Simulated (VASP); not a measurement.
# Settings for KF: excitations by TDDFT

KF, molecule in box, 2 atoms in the cell. PBE0, TDDFT by the Casida equation; PAW potentials F, K_sv (PBE set). VASP 6.6.1.

Wanted: first excitation within 0.05 eV.

Kernel: hybrid exchange.

POSCAR:
```
KF
1.0
   10.9000000000      0.0000000000      0.0000000000
    0.0000000000     10.9000000000      0.0000000000
    0.0000000000      0.0000000000     10.9000000000
F K
1 1
Direct
    0.5854449523      0.4695137615      0.5429678899
    0.4145550477      0.5304862385      0.4570321101
```

The series start from Conduction bands in the pairs: 36; Valence bands in the pairs: 8; Vacuum around the molecule (Å): 9; Plane-wave cutoff (eV): 400. Each series keeps the choices made before it, and each single choice may use up half of a tolerance. Times cover all steps of a run.

## Conduction bands in the pairs

| Conduction bands in the pairs | First excitation (eV) | Time (s) |
|---|---|---|
| 4 | 4.700 | 70 |
| 12 | 4.678 | 70 |
| 24 | 4.675 | 70 |
| 36 | 4.673 | 71 |
| 60 | 4.672 | 94 |
| 100 (reference) | 4.669 | 113 |

Chosen: 12, the loosest value from which every tighter one stays within half of the tolerance.

## Valence bands in the pairs

| Valence bands in the pairs | First excitation (eV) | Time (s) |
|---|---|---|
| 1 | 4.678 | 70 |
| 3 | 4.678 | 70 |
| 6 | 4.678 | 70 |
| 8 (reference) | 4.678 | 70 |

Chosen: 1.

## Vacuum around the molecule (Å)

| Vacuum around the molecule (Å) | First excitation (eV) | Time (s) |
|---|---|---|
| 6 | 4.559 | 21 |
| 9 (reference) | 4.678 | 70 |
| 12 | no result | 180 |

Chosen: 9; the next looser run is off by more than half of the tolerance, so convergence isn't shown beyond this value.

## Plane-wave cutoff (eV)

| Plane-wave cutoff (eV) | First excitation (eV) | Time (s) |
|---|---|---|
| 280 | 4.805 | 42 |
| 340 | 4.729 | 69 |
| 400 | 4.678 | 70 |
| 480 (reference) | 4.665 | 87 |

Chosen: 400.

## All choices together

| Input | First excitation (eV) | Time (s) |
|---|---|---|
| one pair of orbitals (naive) | 4.716 | 70 |
| chosen settings | 4.678 | 70 |
| reference settings throughout | 4.654 | 165 |

The chosen settings stay within the tolerance of the reference run, but the reference itself isn't shown to be converged in: Vacuum around the molecule (Å).

## The input

INCAR.step1:
```
SYSTEM = KF
EDIFF = 1E-5
ENCUT = 400
ISMEAR = 0
LASPH = .TRUE.
LCHARG = .FALSE.
LWAVE = .TRUE.
NBANDS = 48
PREC = Accurate
SIGMA = 0.02
```

INCAR.step2:
```
SYSTEM = KF
AEXX = 0.25
ALGO = Normal
CSHIFT = 0.1
EDIFF = 1E-7
ENCUT = 400
GGA = PE
HFRCUT = -1
ISMEAR = 0
ISTART = 1
LASPH = .TRUE.
LCHARG = .FALSE.
LHFCALC = .TRUE.
LOPTICS = .TRUE.
LWAVE = .TRUE.
NBANDS = 48
NEDOS = 2000
PREC = Accurate
PRECFOCK = Fast
SIGMA = 0.02
```

INCAR.step3:
```
SYSTEM = KF
AEXX = 0.25
ALGO = TDHF
ANTIRES = 0
CSHIFT = 0.15
EDIFF = 1E-7
ENCUT = 400
ENCUTGW = 150
GGA = PE
HFRCUT = -1
IBSE = 2
ISMEAR = 0
ISTART = 1
LADDER = .TRUE.
LASPH = .TRUE.
LCHARG = .FALSE.
LFXC = .TRUE.
LHARTREE = .TRUE.
LHFCALC = .TRUE.
LWAVE = .FALSE.
NBANDS = 48
NBANDSO = 1
NBANDSV = 12
NBSEEIG = 6
NOMEGA = 1000
OMEGAMAX = 25
PREC = Accurate
PRECFOCK = Fast
SIGMA = 0.02
```

KPOINTS:
```
k-points
0
Gamma
  1 1 1
```

Commands (each step's output is kept before the next begins):
```
cat potpaw_PBE.64/F/POTCAR potpaw_PBE.64/K_sv/POTCAR > POTCAR
cp INCAR.step1 INCAR
mpirun -np 4 vasp_gam > vasp.out
cp INCAR.step2 INCAR
mpirun -np 4 vasp_gam > vasp.out
cp INCAR.step3 INCAR
mpirun -np 4 vasp_gam > vasp.out
```

The chosen input took VASP 6.6.1 70 s on 4 cores (Intel Xeon 6975P-C (Granite Rapids)), a shared host.
